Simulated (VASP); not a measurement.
Computed with PBE GGA, VASP's PBE PAW potentials (set 64) (plane waves; VASP 6.6.1).

Input for VASP

### POSCAR
```
GeSe
1
   11.3685900000     0.0000000000     0.0000000000
    0.0000000000     3.8250620000     0.0000000000
    0.0000000000     0.0000000000     4.7110040000
Ge Se
4 4
Direct
  0.1291000000   0.2500000000   0.1190000000
  0.8709000000   0.7500000000   0.8810000000
  0.3709000000   0.7500000000   0.6190000000
  0.6291000000   0.2500000000   0.3810000000
  0.8492800000   0.2500000000   0.5154700000
  0.1507200000   0.7500000000   0.4845300000
  0.6507200000   0.7500000000   0.0154700000
  0.3492800000   0.2500000000   0.9845300000
```

### INCAR
```
ALGO = Normal
EDIFF = 1E-6
ENCUT = 300
GGA = PE
ISIF = 2
ISMEAR = 0
LASPH = .TRUE.
LCHARG = .FALSE.
LMAXMIX = 4
LREAL = .FALSE.
LWAVE = .FALSE.
NELM = 100
PREC = Accurate
SIGMA = 0.01
SYSTEM = GeSe
```

KPOINTS:
```
Automatic mesh
0
Gamma
1 3 3
```

POTCAR, in this order: Ge_d Se (PBE.64 set). Program: vasp_std.

The resulting files:

### OUTCAR
```
 ion  position               nearest neighbor table
   1  0.129  0.250  0.119-   8 2.58   6 2.59   6 2.59
   2  0.871  0.750  0.881-   7 2.58   5 2.59   5 2.59
   3  0.371  0.750  0.619-   6 2.58   8 2.59   8 2.59
   4  0.629  0.250  0.381-   5 2.58   7 2.59   7 2.59
   5  0.849  0.250  0.515-   4 2.58   2 2.59   2 2.59
   6  0.151  0.750  0.485-   3 2.58   1 2.59   1 2.59
   7  0.651  0.750  0.015-   2 2.58   4 2.59   4 2.59
   8  0.349  0.250  0.985-   1 2.58   3 2.59   3 2.59
  LATTYP: Found a simple orthorhombic cell.
 ALAT       =     3.8250620000
 B/A-ratio  =     1.2316150692
 C/A-ratio  =     2.9721322164
 Subroutine PRICEL returns:
 Original cell was already a primitive cell.
 Subroutine GETGRP returns: Found  8 space group operations
The static configuration has the point symmetry S_2 .
 The point group associated with its full space group is D_2h.
The dynamic configuration has the point symmetry S_2 .
 Subroutine INISYM returns: Found  8 space group operations
 Subroutine IBZKPT returns following result:
 Found      4 irreducible k-points:

 Following reciprocal coordinates:
            Coordinates               Weight
...
```

### OSZICAR
```
       N       E                     dE             d eps       ncg     rms          rms(c)
DAV:   1     0.702105492866E+03    0.70211E+03   -0.28458E+04   480   0.241E+03
DAV:   2     0.919220536493E+02   -0.61018E+03   -0.58956E+03   392   0.702E+02
DAV:   3    -0.270198529649E+02   -0.11894E+03   -0.11480E+03   480   0.178E+02
DAV:   4    -0.336702157489E+02   -0.66504E+01   -0.66102E+01   448   0.489E+01
DAV:   5    -0.338393225290E+02   -0.16911E+00   -0.16906E+00   456   0.797E+00    0.665E+00
DAV:   6    -0.333803485503E+02    0.45897E+00   -0.10026E+00   528   0.470E+00    0.419E+00
DAV:   7    -0.333721457367E+02    0.82028E-02   -0.32870E-01   464   0.194E+00    0.137E+00
DAV:   8    -0.333714500065E+02    0.69573E-03   -0.29577E-02   496   0.122E+00    0.232E-01
DAV:   9    -0.333720485805E+02   -0.59857E-03   -0.47912E-03   448   0.506E-01    0.898E-02
DAV:  10    -0.333721807303E+02   -0.13215E-03   -0.52744E-04   464   0.108E-01    0.379E-02
DAV:  11    -0.333722356232E+02   -0.54893E-04   -0.96997E-05   504   0.771E-02    0.136E-02
DAV:  12    -0.333722338563E+02    0.17669E-05   -0.12373E-05   376   0.187E-02    0.517E-03
DAV:  13    -0.333722351526E+02   -0.12963E-05   -0.38020E-06   368   0.938E-03    0.152E-03
DAV:  14    -0.333722351300E+02    0.22676E-07   -0.41164E-07   264   0.513E-03
   1 F= -.33372235E+02 E0= -.33372235E+02  d E =-.354551E-13
```

### OUTCAR
```
------------------------ aborting loop because EDIFF is reached ----------------------------------------
  FORCE on cell =-STRESS in cart. coord.  units (eV):
  Direction    XX          YY          ZZ          XY          YZ          ZX
  --------------------------------------------------------------------------------------
  Total        0.2426185      2.5256000     -1.7565333      0.0000000      0.0000000      0.0000000
  in kB        1.8974748     19.7522506    -13.7375221      0.0000000      0.0000000      0.0000000
  external PRESSURE =       2.6374011 kB  Pullay stress =       0.0000000 kB
  volume of cell :      204.86
      direct lattice vectors                 reciprocal lattice vectors
    11.368590000  0.000000000  0.000000000     0.087961656  0.000000000  0.000000000
     0.000000000  3.825062000  0.000000000     0.000000000  0.261433671  0.000000000
     0.000000000  0.000000000  4.711004000     0.000000000  0.000000000  0.212268977
  FREE ENERGIE OF THE ION-ELECTRON SYSTEM (eV)
  ---------------------------------------------------
  free  energy   TOTEN  =       -33.3722351300 eV

  energy  without entropy=      -33.3722351300  energy(sigma->0) =      -33.37223513
```
(Selected blocks of OUTCAR.)

At this cut-off the stress carries a Pulay error, which pulls relaxed volumes low.

The structure comes from a computed database's GeSe entry; how it stands against other phases isn't given here. The cell was not relaxed at this level. The k-mesh is coarse (spacing up to 0.55 per Å, 2π included), so the numbers may not be converged in it.
